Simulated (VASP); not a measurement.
Write the native input for VASP 6.6.1 that does the following.

```yaml
Task: relaxation of the atoms
Functional: PBEsol
Potentials_or_basis: VASP PAW PBE potentials, release 64 (K_sv, H)
Cutoff: 520 eV
k_mesh: 8 × 8 × 8
Occupations: gaussian, width 0.05 eV
Spin: no spin polarisation
Further_INCAR_settings: ALGO = Normal; EDIFF = 1e-06; IBRION = 2; EDIFFG = -0.02; NSW = 60
```

The structure of KH lies in POSCAR:

```
KH
1.0
   -2.4545500000      2.4545500000      2.2201800000
    2.4545500000     -2.4545500000      2.2201800000
    2.4545500000      2.4545500000     -2.2201800000
K H
1 1
Direct
    0.0000000000      0.0000000000      0.0000000000
    0.2500000000      0.7500000000      0.5000000000
```

The cell was built by a generator and needn't be a form met in nature.

One way to write it, as run:

INCAR

```
PREC = Accurate ; ENCUT = 520
EDIFF = 1E-6 ; ISMEAR = 0
SIGMA = 0.05 ; LREAL = False
LASPH = True ; NELM = 60
ALGO = Normal ; ISIF = 2
LWAVE = False ; LCHARG = False
GGA = PS ; IBRION = 2
NSW = 60 ; EDIFFG = -0.02
```

KPOINTS

```
Automatic mesh
0
Gamma
  8 8 8
```

Potentials or basis: VASP PAW PBE potentials, release 64 (K_sv, H).

Launch:

```sh
$ cat potpaw_PBE.64/K_sv/POTCAR potpaw_PBE.64/H/POTCAR > POTCAR
$ mpirun -np 1 vasp_std > vasp.out
```

It gave:

```yaml
Pressure_after_relaxing: -0.5 GPa
Band_gap_on_the_k_mesh: 3.16 eV, indirect (least direct gap 3.28 eV)
```

Caveat: the relaxation stopped at its first step, so nothing moved; the PAW data sets were made with another functional, which shifts forces and pressure a little.

Wall time 9.1 s on 1 thread of Intel(R) Xeon(R) 6975P-C (Granite Rapids), on a shared host, peak memory 0.18 GiB.
